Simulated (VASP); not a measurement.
Computed with PBE GGA with D4 dispersion, VASP's PBE PAW potentials (set 64) (plane waves; VASP).

VASP input:

**KPOINTS**
```
k-points along high-symmetry lines
15
Line-mode
Reciprocal
  0.000000   0.000000   0.000000 ! GAMMA
  0.000000   0.500000   0.000000 ! X

  0.000000   0.500000   0.000000 ! X
  0.500000   0.500000   0.000000 ! M

  0.500000   0.500000   0.000000 ! M
  0.000000   0.000000   0.000000 ! GAMMA

  0.000000   0.000000   0.000000 ! GAMMA
  0.500000   0.500000   0.500000 ! R

  0.500000   0.500000   0.500000 ! R
  0.000000   0.500000   0.000000 ! X

  0.500000   0.500000   0.500000 ! R
  0.500000   0.500000   0.000000 ! M
```

### POSCAR
```
CoAl
1
    2.8218212594     0.0000000000     0.0000000000
    0.0000000000     2.8218212594     0.0000000000
    0.0000000000     0.0000000000     2.8218212594
Al Co
1 1
Direct
  0.5000000000   0.5000000000   0.5000000000
  0.0000000000   0.0000000000   0.0000000000
```

**INCAR**
```
SYSTEM = CoAl
PREC = Accurate; ENCUT = 520; LREAL = F
LASPH = T; ICHARG = 11
EDIFF = 1E-7; NELM = 100; ALGO = Normal
LMAXMIX = 4
ISMEAR = 0; SIGMA = 0.05
GGA = PE; IVDW = 13
LWAVE = F; LCHARG = F; LORBIT = 11
```

POTCAR, in this order: Al Co (PBE.64 set). Program: vasp_std. Read from the step before: CHGCAR.

Output of the run:

OSZICAR:
```
       N       E                     dE             d eps       ncg     rms          rms(c)
DAV:   1     0.397251112199E+02    0.39725E+02   -0.55558E+03  1808   0.130E+03
DAV:   2    -0.978781165611E+01   -0.49513E+02   -0.46607E+02  1812   0.197E+02
DAV:   3    -0.108825701654E+02   -0.10948E+01   -0.10821E+01  2288   0.391E+01
DAV:   4    -0.108993277597E+02   -0.16758E-01   -0.16749E-01  2274   0.413E+00
DAV:   5    -0.108998784019E+02   -0.55064E-03   -0.55060E-03  2144   0.695E-01
DAV:   6    -0.108999101142E+02   -0.31712E-04   -0.31712E-04  2550   0.132E-01
DAV:   7    -0.108999104315E+02   -0.31732E-06   -0.31808E-06  2106   0.122E-02
DAV:   8    -0.108999104526E+02   -0.21095E-07   -0.20887E-07  1750   0.209E-03
   1 F= -.11803497E+02 E0= -.11802889E+02  d E =-.121539E-02
```

OUTCAR:
```
 val. band max:       11.0650051710   @ k =   0.2857   0.5000   0.0000

 cond. band min:      11.0958596041   @ k =   0.3214   0.5000   0.3214



 k-point     1 :       0.0000    0.0000    0.0000
  band No.  band energies     occupation
      1      -0.2983      2.00000
      2       7.8795      2.00000
      3       7.8795      2.00000
      4      10.0953      2.00000
      5      10.0953      2.00000
      6      10.0953      2.00000
      7      17.0979      0.00000
      8      17.0979      0.00000
      9      17.0979      0.00000
     10      19.8360      0.00000

 k-point     2 :       0.0000    0.0357    0.0000
  band No.  band energies     occupation
      1      -0.2736      2.00000
      2       7.8778      2.00000
      3       7.8866      2.00000
      4      10.0814      2.00000
      5      10.0814      2.00000
      6      10.0967      2.00000
      7      16.8074      0.00000
      8      17.1327      0.00000
      9      17.1327      0.00000
     10      19.8321      0.00000

 k-point     3 :       0.0000    0.0714    0.0000
  band No.  band energies     occupation
      1      -0.1994      2.00000
      2       7.8709      2.00000
      3       7.9076      2.00000
      4      10.0411      2.00000
      5      10.0411      2.00000
      6      10.1010      2.00000
      7      16.1526      0.00000
      8      17.2360      0.00000
      9      17.2360      0.00000
     10      19.8203      0.00000

 k-point     4 :       0.0000    0.1071    0.0000
  band No.  band energies     occupation
      1      -0.0763      2.00000
      2       7.8537      2.00000
      3       7.9416      2.00000
      4       9.9777      2.00000
      5       9.9777      2.00000
      6      10.1079      2.00000
      7      15.3789      0.00000
      8      17.4046      0.00000
      9      17.4046      0.00000
     10      19.8009      0.00000

 k-point     5 :       0.0000    0.1429    0.0000
  band No.  band energies     occupation
...
```

The density is held fixed in this step, so its total energy and stress have no physical meaning. CoAl is a metal here: the "val. band max" and "cond. band min" lines don't mark a band gap.

The compound is CoAl in the CsCl type structure. It was relaxed first. The run is not spin-polarised, so no magnetic state was tried.
